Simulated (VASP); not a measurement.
# CdSe (I-4m2) in VASP: notebook

The runs below take CdSe through single point, with r2SCAN.

Everything below comes from runs of VASP 6.6.1. Logs are shortened: lines on timing, memory, paths and dates and some standing lists are left out, and cuts for length are marked.

## (1) The crystal as given

It takes space group I-4m2 (No. 119, tetragonal). Conventional cell: a = 4.313 Å, b = 4.313 Å, c = 6.182 Å, α = 90.00°, β = 90.00°, γ = 90.00°. Around Cd (site symmetry -4m2) lie 4 Se at 2.65 Å. Se (site symmetry -4m2) has 4 Cd at 2.65 Å as nearest neighbours.

The cell was built by a generator and needn't be a form met in nature.

## (2) Single point, r2SCAN

POSCAR reads:

```
CdSe
1.0
    4.3130000000      0.0000000000      0.0000000000
    0.0000000000      4.3130000000      0.0000000000
    0.0000000000      0.0000000000      6.1824712697
Cd Se
2 2
Direct
    0.0000000000      0.0000000000      0.0000000000
    0.5000000000      0.5000000000      0.5000000000
    0.5000000000      0.0000000000      0.2500000000
    0.0000000000      0.5000000000      0.7500000000
```

INCAR.step1 reads:

```
SYSTEM = CdSe
PREC = Accurate
ENCUT = 520
ISMEAR = 0
SIGMA = 0.01
LREAL = .FALSE.
LASPH = .TRUE.
NELM = 80
NBANDS = 26
GGA = PE
ALGO = Normal
EDIFF = 1E-4
LWAVE = .TRUE.
LCHARG = .FALSE.
```

INCAR.step2 reads:

```
SYSTEM = CdSe
PREC = Accurate
ENCUT = 520
EDIFF = 1E-6
ISMEAR = 0
SIGMA = 0.01
LREAL = .FALSE.
LASPH = .TRUE.
NELM = 80
ALGO = Normal
ISIF = 2
LWAVE = .FALSE.
LCHARG = .TRUE.
METAGGA = R2SCAN
LMIXTAU = .TRUE.
LELF = .TRUE.
LVHAR = .TRUE.
NBANDS = 26
ISTART = 1
```

KPOINTS reads:

```
regular mesh
0
G
  6 6 4
  0 0 0
```

Potentials or basis: VASP PAW PBE potentials, release 64 (Cd, Se).

Started as:

```bash
$ cat potpaw_PBE.64/Cd/POTCAR potpaw_PBE.64/Se/POTCAR > POTCAR
$ cp INCAR.step1 INCAR
$ mpirun -np 1 vasp_std > vasp.out
$ cp INCAR.step2 INCAR
$ mpirun -np 1 vasp_std > vasp.out
```

OUTCAR:

```text
SYSTEM = CdSe
   PREC = Accurate
   ENCUT = 520
   EDIFF = 1E-6
   ISMEAR = 0
   LREAL = .FALSE.
   LASPH = .TRUE.
   NELM = 80
   ISIF = 2
   METAGGA = R2SCAN
   ISTART = 1

 ion  position               nearest neighbor table
   1  0.000  0.000  0.000-   3 2.65   4 2.65   4 2.65   3 2.65
   2  0.500  0.500  0.500-   3 2.65   4 2.65   3 2.65   4 2.65
   3  0.500  0.000  0.250-   1 2.65   2 2.65   2 2.65   1 2.65
   4  0.000  0.500  0.750-   1 2.65   2 2.65   1 2.65   2 2.65

  LATTYP: Found a simple tetragonal cell.
 ALAT       =     4.3130000000
 C/A-ratio  =     1.4334503292

  Lattice vectors:

 A1 = (   4.3130000000,   0.0000000000,   0.0000000000)
 A2 = (   0.0000000000,   4.3130000000,   0.0000000000)
 A3 = (   0.0000000000,   0.0000000000,   6.1824712697)

Analysis of symmetry for initial positions (statically):
=====================================================================
 Subroutine PRICEL returns following result:

  LATTYP: Found a body centered tetragonal cell.
 ALAT       =     4.3130000000
 C/A-ratio  =     1.4334503292

  Lattice vectors:

 A1 = (   2.1565000000,  -2.1565000000,  -3.0912356349)
 A2 = (  -2.1565000000,   2.1565000000,  -3.0912356348)
 A3 = (   2.1565000000,   2.1565000000,   3.0912356348)

   2 primitive cells build up your supercell.

 Routine SETGRP: Setting up the symmetry group for a
 simple tetragonal supercell.

 Subroutine GETGRP returns: Found  8 space group operations
 (whereof  8 operations were pure point group operations)
 out of a pool of 16 trial point group operations.

The static configuration has the point symmetry D_2d.

Analysis of symmetry for dynamics (positions and initial velocities):
=====================================================================
 Subroutine PRICEL returns following result:

  LATTYP: Found a body centered tetragonal cell.
 ALAT       =     4.3130000000
 C/A-ratio  =     1.4334503292

  Lattice vectors:

 A1 = (   2.1565000000,  -2.1565000000,  -3.0912356349)
 A2 = (  -2.1565000000,   2.1565000000,  -3.0912356348)
 A3 = (   2.1565000000,   2.1565000000,   3.0912356348)

   2 primitive cells build up your supercell.

 Routine SETGRP: Setting up the symmetry group for a
 simple tetragonal supercell.

 Subroutine GETGRP returns: Found  8 space group operations
 (whereof  8 operations were pure point group operations)
[... 94 lines left out ...]
   ISTART =      1    job   : 0-new  1-cont  2-samecut
   ICHARG =      0    charge: 1-file 2-atom 10-const
   ISPIN  =      1    spin polarized calculation?
   LNONCOLLINEAR =      F non collinear calculations
   LSORBIT =      F    spin-orbit coupling
   LASPH  =      T    aspherical Exc in radial PAW
   ENCUT  =  520.0 eV  38.22 Ry    6.18 a.u.   8.02  8.02 11.50*2*pi/ulx,y,z
   NELM   =     80;   NELMIN=  2; NELMDL=  0     # of ELM steps
   EDIFF  = 0.1E-05   stopping-criterion for ELM
   LREAL  =      F    real-space projection
   EDIFFG = 0.1E-04   stopping-criterion for IOM
   NSW    =      0    number of steps for IOM
   IBRION =     -1    ionic relax: 0-MD 1-quasi-New 2-CG
   NFREE  =      0    steps in history (QN), initial steepest desc. (CG)
   ISIF   =      2    stress and relaxation
   ISYM   =      2    0-nonsym 1-usesym 2-fastsym
   POTIM  = 0.5000    time-step for ionic-motion
   TEBEG  =    0.0;   TEEND  =   0.0 temperature during run
   PSTRESS=    0.0 pullay stress
   NELECT =      36.0000    total number of electrons
   NUPDOWN=      -1.0000    fix difference up-down
   EMIN   =  10.00;   EMAX   =-10.00  energy-range for DOS
   EFERMI =   0.00;   METHOD = LEGACY
   ISMEAR =     0;   SIGMA  =   0.01  broadening in eV -4-tet -1-fermi 0-gaus
   EFERMI_NEDOS =   21; number of points for ismear=-14 and -15
   IALGO  =     38    algorithm
   IMIX   =      4    mixing-type and parameters
     AMIX     =   0.40;   BMIX     =  1.00
     AMIX_MAG =   1.60;   BMIX_MAG =  1.00
  volume/ion in A,a.u.               =      28.75       194.02
  Fermi-wavevector in a.u.,A,eV,Ry     =   1.111566  2.100555 16.811078  1.235579
  Thomas-Fermi vector in A             =   2.248131
   LORBIT       =      0    0 simple, 1 ext, 2 COOP (PROOUT), +10 PAW based schemes
   METAGGA = R2SCAN    functional components
   LHFCALC =     F    Hartree Fock is set to
   AEXX    =    0.0000 exact exchange contribution
   IVDW    =     0    specifies the selected vdW correction
   LEPSILON=     F    determine dielectric tensor
   LRPA    =     F    only Hartree local field effects (RPA)
 non-spin polarized calculation
 Gauss-broadening in eV      SIGMA  =   0.01
  energy-cutoff  :      520.00
  volume of cell :      115.01
 maximum number of plane-waves:      3128
   NGX = 17   NGY = 17   NGZ = 23

 number of electron      35.9999981 magnetization

 Free energy of the ion-electron system (eV)
  ---------------------------------------------------
  ext. energy  EPLUGINS =         0.00000000
  ---------------------------------------------------
  free energy    TOTEN  =       -71.82797488 eV

  energy without entropy =      -71.82797488  energy(sigma->0) =      -71.82797488

 E-fermi :   0.5384     XC(G=0):  -9.3226

 val. band max:        0.4855434843   @ k =   0.0000   0.0000   0.0000
 cond. band min:       1.5069917643   @ k =   0.0000   0.0000   0.0000
 fundamental gap:      1.0214482800
 Fermi energy:         0.5384007236

 k-point     1 :       0.0000    0.0000    0.0000
  band No.  band energies     occupation
      1     -12.4228      2.00000
      2     -11.9528      2.00000
      3      -7.6290      2.00000
      4      -7.6228      2.00000
      5      -7.6228      2.00000
      6      -7.4141      2.00000
[... 685 lines left out ...]
     25       8.2262      0.00000
     26       8.2262      0.00000

 [... further k-points ...]
[... 5 lines left out ...]
  --------------------------------------------------------------------------------------
  -------------------------------------------------------------------------------------
  Total        0.3509428      0.3509428      0.1719039      0.0000000      0.0000000      0.0000000
  in kB        4.8890660      4.8890660      2.3948337      0.0000000      0.0000000      0.0000000
  external PRESSURE =       4.0576552 kB  Pullay stress =       0.0000000 kB

 VOLUME and BASIS-vectors are now :
 -----------------------------------------------------------------------------
  energy-cutoff  :      520.00
  volume of cell :      115.01
      direct lattice vectors                 reciprocal lattice vectors
     4.313000000  0.000000000  0.000000000     0.231857176  0.000000000  0.000000000
     0.000000000  4.313000000  0.000000000     0.000000000  0.231857176  0.000000000
     0.000000000  0.000000000  6.182471270     0.000000000  0.000000000  0.161747618

 POSITION                                       TOTAL-FORCE (eV/Angst)
 -----------------------------------------------------------------------------------
      0.00000      0.00000      0.00000         0.000000      0.000000     -0.000000
      2.15650      2.15650      3.09124        -0.000000     -0.000000      0.000000
      2.15650      0.00000      1.54562         0.000000     -0.000000     -0.000000
      0.00000      2.15650      4.63685         0.000000     -0.000000     -0.000000
 -----------------------------------------------------------------------------------
    total drift:                                0.000000      0.000000     -0.000000

  FREE ENERGIE OF THE ION-ELECTRON SYSTEM (eV)
  ---------------------------------------------------
  free  energy   TOTEN  =       -71.8279748754 eV

  energy  without entropy=      -71.8279748754  energy(sigma->0) =      -71.82797488
```

OUTCAR.step1:

```text
SYSTEM = CdSe
   PREC = Accurate
   ENCUT = 520
   ISMEAR = 0
   LREAL = .FALSE.
   LASPH = .TRUE.
   NELM = 80
[... 943 lines left out ...]
      2.15650      2.15650      3.09124        -0.000000     -0.000000     -0.000000
      2.15650      0.00000      1.54562        -0.000000      0.000000      0.000000
      0.00000      2.15650      4.63685        -0.000000      0.000000      0.000000
 -----------------------------------------------------------------------------------
    total drift:                                0.000000      0.000000     -0.000000

  FREE ENERGIE OF THE ION-ELECTRON SYSTEM (eV)
  ---------------------------------------------------
  free  energy   TOTEN  =       -10.9691197788 eV

  energy  without entropy=      -10.9691197788  energy(sigma->0) =      -10.96911978
```

OSZICAR.step1:

```text
N       E                     dE             d eps       ncg     rms          rms(c)
DAV:   1     0.241001165422E+03    0.24100E+03   -0.17139E+04  1568   0.124E+03
DAV:   2     0.120765808610E+01   -0.23979E+03   -0.23180E+03  1708   0.310E+02
DAV:   3    -0.116157476406E+02   -0.12823E+02   -0.12755E+02  1798   0.710E+01
DAV:   4    -0.117264667345E+02   -0.11072E+00   -0.11064E+00  1712   0.628E+00
DAV:   5    -0.117271018559E+02   -0.63512E-03   -0.63509E-03  1812   0.457E-01    0.840E+00
DAV:   6    -0.110024940614E+02    0.72461E+00   -0.12203E+00  1784   0.107E+01    0.666E+00
DAV:   7    -0.109692810158E+02    0.33213E-01   -0.48457E-01  1634   0.354E+00    0.267E+00
DAV:   8    -0.109689211069E+02    0.35991E-03   -0.47807E-02  1614   0.218E+00    0.375E-01
DAV:   9    -0.109688945012E+02    0.26606E-04   -0.72044E-03  1706   0.972E-01    0.995E-02
DAV:  10    -0.109690297869E+02   -0.13529E-03   -0.79454E-04  1636   0.308E-01    0.721E-02
DAV:  11    -0.109691325507E+02   -0.10276E-03   -0.25153E-04  1362   0.922E-02    0.305E-02
DAV:  12    -0.109691197788E+02    0.12772E-04   -0.41980E-05   852   0.706E-02
   1 F= -.10969120E+02 E0= -.10969120E+02  d E =-.246204E-44
```

It took 2 min on 1 thread of Intel Xeon Platinum 8488C (Sapphire Rapids), shared host; peak memory 0.27 GiB.

What came out:

```yaml
Free_energy: -71.8280 eV
Pressure: 0.4 GPa
Band_gap_on_the_k_mesh: 1.02 eV
```

Caveat: the PAW data sets were made with another functional, which shifts forces and pressure a little.

## (3) Single point, r2SCAN

This run uses another cell than the first one, of 29.16 Å³/atom, 1.014 times its volume.

POSCAR: that of step 2 with these lines changed.

```diff
@@ -4,3 +4,3 @@
     0.0000000000      4.3130000000      0.0000000000
-    0.0000000000      0.0000000000      6.1824712697
+    0.0000000000      0.0000000000      6.2703478338
 Cd Se
```

INCAR.step1 reads:

```
SYSTEM = CdSe
  PREC = Accurate
  ENCUT = 520
  ISMEAR = 0
  SIGMA = 0.01
  LREAL = .FALSE.
  LASPH = .TRUE.
  NELM = 100
  NBANDS = 26
  GGA = PE
  ALGO = Normal
  EDIFF = 1E-4
  LWAVE = .TRUE.
  LCHARG = .FALSE.
```

INCAR.step2 reads:

```
SYSTEM = CdSe
  PREC = Accurate
  ENCUT = 520
  EDIFF = 1E-7
  ISMEAR = 0
  SIGMA = 0.01
  LREAL = .FALSE.
  LASPH = .TRUE.
  NELM = 100
  ALGO = Normal
  ISIF = 2
  LWAVE = .FALSE.
  LCHARG = .TRUE.
  METAGGA = R2SCAN
  LMIXTAU = .TRUE.
  LELF = .TRUE.
  LVHAR = .TRUE.
  NBANDS = 26
  ISTART = 1
```

KPOINTS is that of step 2.

Potentials or basis: VASP PAW PBE potentials, release 64 (Cd, Se).

Started as:

```bash
$ cat potpaw_PBE.64/Cd/POTCAR potpaw_PBE.64/Se/POTCAR > POTCAR
$ cp INCAR.step1 INCAR
$ mpirun -np 1 vasp_std > vasp.out
$ cp INCAR.step2 INCAR
$ mpirun -np 1 vasp_std > vasp.out
```

It took 2.5 min on 1 thread of Intel Xeon Platinum 8488C (Sapphire Rapids), shared host; peak memory 0.27 GiB.

Results (log left out):

```
Free energy            : -71.8258 eV
Pressure               : -0.3 GPa
Band gap on the k mesh : 0.97 eV
```

Stress tensor (GPa, compression positive):
```
-0.16  0.00  0.00
 0.00 -0.16  0.00
 0.00  0.00 -0.69
```

Levels at points of the mesh, in eV from the valence-band top:
| k point | band 15 | band 16 | band 17 | band 18 | band 19 | band 20 | band 21 | band 22 |
| --- | --- | --- | --- | --- | --- | --- | --- | --- |
| (0.00, 0.00, 0.00) | -1.71 | -0.09 | 0.00 | 0.00 | 0.97 | 3.55 | 4.24 | 6.44 |
| (0.50, 0.00, 0.00) | -2.05 | -2.05 | -0.69 | -0.69 | 4.16 | 4.16 | 6.26 | 6.26 |
| (0.50, 0.50, 0.00) | -1.85 | -1.85 | -1.81 | -1.81 | 3.46 | 3.46 | 4.01 | 4.01 |
| (0.00, 0.00, 0.50) | -0.95 | -0.95 | -0.95 | -0.95 | 3.56 | 3.56 | 4.73 | 4.73 |
| (0.50, 0.00, 0.50) | -0.80 | -0.80 | -0.68 | -0.68 | 2.77 | 2.77 | 6.80 | 6.80 |
| (0.50, 0.50, 0.50) | -2.19 | -2.19 | -2.11 | -2.11 | 5.25 | 5.25 | 5.40 | 5.40 |

Caveat: the PAW data sets were made with another functional, which shifts forces and pressure a little.
